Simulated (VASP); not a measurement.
Consider the following.

```yaml
crystal:
  lattice:
    - [0.00000, 2.05057, 2.05057]
    - [2.05057, 0.00000, 2.05057]
    - [2.05057, 2.05057, 0.00000]
  atoms:
    - { symbol: Ag, position: [0.00000, 0.00000, 0.00000] }
```

Computed with r2SCAN meta-GGA, VASP's PBE PAW potentials (set 64) (plane waves; VASP 6.6.1). Numerical set-up: 480 eV cut-off, 18×18×18 Γ-centred mesh, first-order Methfessel-Paxton smearing of 0.10 eV, potentials Ag.

Each row applies one change to this cell, which was relaxed at other settings and keeps the small stress of the first row; at a fixed cut-off the stress holds a Pulay part, so it need not integrate to ΔE exactly. Stress is in GPa, positive when the cell is compressed.

```tsv
change	ΔE (meV/atom)	σxx	σyy	σzz	largest shear component, with its sign (GPa)	largest force (eV/Å)
none	0.0	0.39	0.39	0.39	0.00	0.000
biaxial strain of +0.5 % in the xy plane	0.2	-0.70	-0.70	-0.53	0.00	0.000
biaxial strain of -0.5 % in the xy plane	1.0	1.56	1.56	1.37	0.00	0.000
biaxial strain of +1.0 % in the xy plane	1.5	-1.73	-1.73	-1.38	0.00	0.000
biaxial strain of -1.0 % in the xy plane	(withheld)	(withheld)	(withheld)	(withheld)	(withheld)	(withheld)
biaxial strain of +1.5 % in the xy plane	3.9	-2.68	-2.68	-2.17	0.00	0.000
biaxial strain of -1.5 % in the xy plane	(withheld)	(withheld)	(withheld)	(withheld)	(withheld)	(withheld)
biaxial strain of +2.0 % in the xy plane	7.3	-3.57	-3.57	-2.91	0.00	0.000
biaxial strain of -2.0 % in the xy plane	12.3	5.65	5.65	4.55	0.00	0.000
biaxial strain of +2.5 % in the xy plane	11.7	-4.40	-4.40	-3.60	0.00	0.000
biaxial strain of -2.5 % in the xy plane	19.1	7.16	7.16	5.82	0.00	0.000
biaxial strain of +3.0 % in the xy plane	17.0	-5.16	-5.16	-4.28	0.00	0.000
biaxial strain of -3.0 % in the xy plane	27.3	8.70	8.70	7.23	0.00	0.000
```

Problem. What belongs in the gaps?

Solution. 
- biaxial strain of -1.0 % in the xy plane, ΔE (meV/atom): 3.4
- biaxial strain of -1.0 % in the xy plane, σxx: 2.83
- biaxial strain of -1.0 % in the xy plane, σyy: 2.83
- biaxial strain of -1.0 % in the xy plane, σzz: 2.37
- biaxial strain of -1.0 % in the xy plane, largest shear component, with its sign (GPa): 0.00
- biaxial strain of -1.0 % in the xy plane, largest force (eV/Å): 0.000
- biaxial strain of -1.5 % in the xy plane, ΔE (meV/atom): 7.1
- biaxial strain of -1.5 % in the xy plane, σxx: 4.20
- biaxial strain of -1.5 % in the xy plane, σyy: 4.20
- biaxial strain of -1.5 % in the xy plane, σzz: 3.42
- biaxial strain of -1.5 % in the xy plane, largest shear component, with its sign (GPa): 0.00
- biaxial strain of -1.5 % in the xy plane, largest force (eV/Å): 0.000

Failed runs are left out, and for metals the shear rows, which the mesh's noise covers.

The compound is Ag in the fcc structure.
